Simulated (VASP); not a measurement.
Calculation: r2SCAN meta-GGA, VASP's PBE PAW potentials (set 64) (plane waves; VASP).

Input for VASP

**INCAR**
```
SYSTEM = CsSnI3
PREC = Accurate; ENCUT = 400; LREAL = .False.
LASPH = .True.
EDIFF = 1E-8; NELM = 100; ALGO = Normal
LMAXMIX = 4; LMIXTAU = .True.
ISMEAR = 0; SIGMA = 0.05
METAGGA = R2SCAN
IBRION = 1; NSW = 30; ISIF = 2
EDIFFG = -0.001
LWAVE = .False.; LCHARG = .False.
```

**KPOINTS**
```
K-points
0
Gamma
  4 4 4
```

File POSCAR:
```
CsSnI3
1.0
  6.1799869802   0.0000000000   0.0000000000
  0.0000000000   6.1799869802   0.0000000000
  0.0000000000   0.0000000000   6.1799869802
Cs Sn I
1 1 3
Direct
  0.0000000000   0.0000000000   0.0000000000
  0.5000000000   0.5000000000   0.5000000000
  0.5000000000   0.0000000000   0.5000000000
  0.0000000000   0.5000000000   0.5000000000
  0.5000000000   0.5000000000   0.0000000000
```

POTCAR, in this order: Cs_sv Sn_d I (PBE.64 set). Program: vasp_std.

Unless said otherwise, spin-orbit coupling is left out, though it shifts the bands of the heavy elements here.

**Question.** Predict the energy per atom (σ→0), band gap (on the k-mesh).

**Answer.** 
```
Quantity                           Result
------------------------  ---------------
energy per atom (σ→0)     -25.722 eV/atom
band gap (on the k-mesh)          0.36 eV
```

File OSZICAR:
```
...
DAV:  23    -0.128611606309E+03   -0.43517E-05   -0.94432E-06   598   0.277E-02    0.117E-02
DAV:  24    -0.128611606553E+03   -0.24382E-06   -0.16292E-06   582   0.125E-02    0.452E-03
DAV:  25    -0.128611606240E+03    0.31246E-06   -0.35224E-07   596   0.529E-03    0.917E-04
DAV:  26    -0.128611607137E+03   -0.89694E-06   -0.84063E-07   538   0.778E-03    0.684E-04
DAV:  27    -0.128611607071E+03    0.66496E-07   -0.31345E-08   508   0.138E-03    0.764E-04
DAV:  28    -0.128611607123E+03   -0.52529E-07   -0.36201E-08   460   0.155E-03    0.390E-04
DAV:  29    -0.128611607115E+03    0.77039E-08   -0.32919E-09   332   0.638E-04
   1 F= -.12861161E+03 E0= -.12861161E+03  d E =-.128612E+03
```

The compound is CsSnI3 in the cubic perovskite structure, the ideal cubic form; the compound distorts at low or room temperature. It was relaxed first. The start is the result of an earlier pass.
